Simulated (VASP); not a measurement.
VASP runs on SrBi$_{3}$ (space group Pm-3m) share one base input (PBEsol GGA, plane waves, VASP's PBE PAW potentials (set 64)) and change the settings named in each case.

### INCAR
```
SYSTEM = SrBi3
PREC = Accurate
ENCUT = 300
EDIFF = 1E-6
NELM = 100
ALGO = Normal
LREAL = .FALSE.
LASPH = .TRUE.
ISMEAR = 0
SIGMA = 0.1
GGA = PS
LMAXMIX = 4
LWAVE = .FALSE.
LCHARG = .FALSE.
ISIF = 2
```

**KPOINTS**
```
K-points
0
G
 5 5 5
0 0 0
```

File POSCAR:
```
SrBi3
1
    5.0496940000     0.0000000000     0.0000000000
    0.0000000000     5.0496940000     0.0000000000
    0.0000000000     0.0000000000     5.0496940000
Sr Bi
1 3
Direct
  0.0000000000   0.0000000000   0.0000000000
  0.5000000000   0.5000000000   0.0000000000
  0.0000000000   0.5000000000   0.5000000000
  0.5000000000   0.0000000000   0.5000000000
```

POTCAR, in this order: Sr_sv Bi_d (PBE.64 set). Program: vasp_std.

```csv
change,E(σ→0) (eV/atom),pressure (GPa),−TS (eV)
base run,-4.1744,-2.12,-0.0167
"GGA removed, POTCAR Sr_sv Bi_d (LDA.64 set)",-4.3934,-3.46,-0.0172
"GGA_COMPAT = .FALSE., LNONCOLLINEAR = .TRUE., LSORBIT = .TRUE., MAGMOM = 0.0 0.0 0.0 0.0 0.0 0.0 0.0 0.0 0.0 0.0 0.0 0.0, program vasp_ncl",-4.8033,-1.46,-0.0190
KPOINTS 2×2×2 Γ-centred mesh,-4.0923,-1.64,-0.0562
```
 Energies of different potentials or functionals have different zeros.  Unless said otherwise, spin-orbit coupling is left out, though it shifts the bands of the heavy elements here. At 300 eV the pressure can carry a Pulay error.

Left out are runs that ran out of time, are held back, or changed the cell or the kind of run, fixed moments of cells without a moment, rows past the twelfth, gaps on odd meshes, pressures of charged cells and columns that move by less than the noise.

The structure comes from a computed database's SrBi3 entry (Pm-3m); how it stands against other phases isn't given here. The cell was not relaxed at this level, its lattice was scaled by up to 2.5 %.
